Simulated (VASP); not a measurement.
Runs of VASP 6.6.1 on Li5Os. All rows change the cell; the cell of one of them follows. The structure is hexagonal, space group P6/mmm (No. 191). The conventional cell has a = 4.729 Å, b = 4.729 Å, c = 4.243 Å, α = 90.00°, β = 90.00°, γ = 120.00°. Li (site symmetry mmm) is surrounded by 8 Li at 2.36 to 2.52 Å. Around Li (site symmetry -6m2) lie 9 Li at 2.52 to 2.73 Å and 3 Os at 2.73 Å. Os (site symmetry 6/mmm) is surrounded by 6 Li at 2.73 Å. The cell was built by a generator and needn't be a form met in nature.

```csv
task,cell,k mesh,cutoff (eV),k mesh for the DOS,occupations for the DOS,gap on the mesh (eV),pressure (GPa),relaxed volume (Å³/atom)
relaxation of cell and atoms,"relaxed from: species swapped into the SrCu5 type (P6/mmm, No. 191)",9 × 9 × 10,600,-,-,none,-0.1,13.69
single point,"species swapped into the SrCu5 type (P6/mmm, No. 191)",9 × 9 × 10,520,-,-,none,-,-
single point,"species swapped into the SrCu5 type (P6/mmm, No. 191)",6 × 6 × 6,520,-,-,none,-,-
relaxation of cell and atoms,"relaxed from: species swapped into the SrCu5 type (P6/mmm, No. 191)",6 × 6 × 6,600,-,-,none,-0.2,(a)
```

Alike in all rows: level PBE; potentials or basis VASP PAW PBE potentials, release 64 (Li_sv, Os); no spin polarisation; smearing gaussian 0.1 eV.

Task: Fill in the values left out.

Result: (a) 13.62.

Caveats: the cutoff is under 1.25 times the usual one of these potentials, so pressure, stress and relaxed cells hold a basis-set (Pulay) error; the volume moved by over 15 % at a fixed basis, so the end points are rough (some runs).

A k mesh can miss the band edges, and the runs leave out spin-orbit coupling on Os.

A gap of «none» marks a metal or a gap under the smearing width.

Wall times with 6 atoms in the input: PBE single point (2 runs), 32 to 63 s each; PBE cell relaxation (2 runs), 2.1 to 3.6 min each. They ran on one MPI rank of AMD EPYC 9R45 (Zen 5). Launch command: `mpirun -np 1 vasp_std > vasp.out`. The times give a sense of scale, and aren't a controlled comparison. The hosts were shared, so the times are rough.
